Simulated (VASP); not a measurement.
Calculation: PBE GGA, VASP's PBE PAW potentials (set 64) (plane waves; VASP).

Input for VASP

KPOINTS:
```
Automatic mesh
0
Gamma
11 11 11
0 0 0
```

### INCAR
```
SYSTEM=HgSe
PREC=Accurate; ENCUT=500; LREAL=.False.
LASPH=.True.
EDIFF=1E-6; NELM=100; ALGO=Normal
LMAXMIX=6
ISMEAR=1; SIGMA=0.1
GGA=PE
IBRION=2; NSW=40; ISIF=3
EDIFFG=-0.02; PSTRESS=200
LWAVE=.False.; LCHARG=.False.
```

File POSCAR:
```
HgSe
1.0
  0.0000000000   2.9749077667   2.9749077667
  2.9749077667   0.0000000000   2.9749077667
  2.9749077667   2.9749077667   0.0000000000
Hg Se
1 1
Cart
  0.0000000000   0.0000000000   0.0000000000
  1.4874538833   1.4874538833   1.4874538833
```

POTCAR, in this order: Hg Se (PBE.64 set). Program: vasp_std.

Energy and stress use the plane-wave basis of the starting cell. Unless said otherwise, spin-orbit coupling is left out, though it shifts the bands of the heavy elements here.

Question: Predict the energy per atom (σ→0), volume per atom, band gap (on the k-mesh).

Answer: 
The energy per atom (σ→0) comes out as -1.715 eV/atom and the band gap (on the k-mesh) is none (metal, semimetal or under 0.01 eV). The volume per atom is 24.01 Å³/atom.

**OSZICAR**
```
...
       N       E                     dE             d eps       ncg     rms          rms(c)
DAV:   1    -0.343085019399E+01    0.18193E-01   -0.35837E-02  1531   0.259E+00    0.301E-01
DAV:   2    -0.342925971839E+01    0.15905E-02   -0.36470E-03  1541   0.105E+00    0.132E-01
DAV:   3    -0.342909032116E+01    0.16940E-03   -0.48145E-04  1576   0.258E-01    0.125E-01
DAV:   4    -0.342907640310E+01    0.13918E-04   -0.59593E-05  1546   0.862E-02    0.942E-03
DAV:   5    -0.342907438729E+01    0.20158E-05   -0.17635E-05  1601   0.731E-02    0.108E-02
DAV:   6    -0.342907467933E+01   -0.29204E-06   -0.24379E-06   960   0.212E-02
   4 F= 0.25646993E+01 E0= 0.25646415E+01  d E =-.158738E+00
```

The compound is HgSe in the zinc blende structure. This run relaxes it under an external pressure of 20 GPa, where zinc blende is a hypothetical phase: real HgSe changes to other structures at lower pressure. Symmetry was kept, so distortions that lower it aren't found.
